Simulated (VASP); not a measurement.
Method: PBE GGA, VASP's PBE PAW potentials (set 64) (plane waves; VASP).

VASP input:

### KPOINTS
```
Automatic mesh
0
Gamma
8 8 5
0 0 0
```

### INCAR
```
ISIF = 2   ! forces and stress, cell fixed
ENCUT = 300   ! plane-wave cut-off (eV)
NELM = 100   ! most electronic steps
SYSTEM = ZrS2
PREC = Accurate
LCHARG = F
ALGO = Normal   ! blocked Davidson
LMAXMIX = 4
SIGMA = 0.01   ! width (eV)
LREAL = F   ! projection in real space or not
GGA = PE
EDIFF = 1E-6
LASPH = T
LWAVE = F
ISMEAR = 0
```

File POSCAR:
```
ZrS2
1
    3.7648380000     0.0000000000     0.0000000000
   -1.8824190000     3.2604460000     0.0000000000
    0.0000000000     0.0000000000     6.1612970000
Zr S
1 2
Direct
  0.0000000000   0.0000000000   0.0000000000
  0.6666670000   0.3333330000   0.7620900000
  0.3333330000   0.6666670000   0.2379100000
```

POTCAR, in this order: Zr_sv S (PBE.64 set). Program: vasp_std.

The run wrote:

File OSZICAR:
```
       N       E                     dE             d eps       ncg     rms          rms(c)
DAV:   1     0.120103076376E+03    0.12010E+03   -0.91012E+03  1320   0.913E+02
DAV:   2    -0.175663549934E+02   -0.13767E+03   -0.13566E+03  1720   0.249E+02
DAV:   3    -0.236746842850E+02   -0.61083E+01   -0.61015E+01  2216   0.512E+01
DAV:   4    -0.237615077253E+02   -0.86823E-01   -0.86806E-01  1768   0.594E+00
DAV:   5    -0.237650356936E+02   -0.35280E-02   -0.35279E-02  2064   0.817E-01    0.144E+01
DAV:   6    -0.214140316044E+02    0.23510E+01   -0.10206E+01  1504   0.168E+01    0.752E+00
DAV:   7    -0.213660790728E+02    0.47953E-01   -0.61035E-01  1960   0.464E+00    0.359E+00
DAV:   8    -0.213649665204E+02    0.11126E-02   -0.93833E-02  1776   0.198E+00    0.641E-01
DAV:   9    -0.213662691773E+02   -0.13027E-02   -0.11963E-02  1792   0.705E-01    0.454E-01
DAV:  10    -0.213664687379E+02   -0.19956E-03   -0.16338E-03  2040   0.277E-01    0.162E-01
DAV:  11    -0.213665105489E+02   -0.41811E-04   -0.18786E-04  1576   0.853E-02    0.521E-02
DAV:  12    -0.213665395841E+02   -0.29035E-04   -0.62276E-05  1768   0.496E-02    0.301E-02
DAV:  13    -0.213665423853E+02   -0.28013E-05   -0.35561E-06  1736   0.119E-02    0.959E-03
DAV:  14    -0.213665427986E+02   -0.41323E-06   -0.13070E-06  1488   0.714E-03
   1 F= -.21366543E+02 E0= -.21366543E+02  d E =-.193857E-54
```

### OUTCAR
```
------------------------ aborting loop because EDIFF is reached ----------------------------------------
  FORCE on cell =-STRESS in cart. coord.  units (eV):
  Direction    XX          YY          ZZ          XY          YZ          ZX
  --------------------------------------------------------------------------------------
  Total       -2.4217587     -2.4217597     -1.5334879      0.0000000      0.0000000      0.0000000
  in kB      -51.3033831    -51.3034035    -32.4859441      0.0000000      0.0000000      0.0000000
  external PRESSURE =     -45.0309102 kB  Pullay stress =       0.0000000 kB
  volume of cell :       75.63
      direct lattice vectors                 reciprocal lattice vectors
     3.764838000  0.000000000  0.000000000     0.265615679  0.153353253  0.000000000
    -1.882419000  3.260446000  0.000000000     0.000000000  0.306706506  0.000000000
     0.000000000  0.000000000  6.161297000     0.000000000  0.000000000  0.162303489
 POSITION                                       TOTAL-FORCE (eV/Angst)
 -----------------------------------------------------------------------------------
      0.00000      0.00000      0.00000         0.000000      0.000000      0.000000
      1.88242      1.08681      4.69546         0.000000      0.000000      0.552756
     -0.00000      2.17363      1.46583         0.000000      0.000000     -0.552756
 -----------------------------------------------------------------------------------
    total drift:                               -0.000000      0.000000      0.000000
  FREE ENERGIE OF THE ION-ELECTRON SYSTEM (eV)
  ---------------------------------------------------
  free  energy   TOTEN  =       -21.3665427986 eV

  energy  without entropy=      -21.3665427986  energy(sigma->0) =      -21.36654280
```
(Selected blocks of OUTCAR.)

At this cut-off the stress carries a Pulay error, which pulls relaxed volumes low.

The structure comes from a computed database's ZrS2 entry; how it stands against other phases isn't given here. The cell was not relaxed at this level.
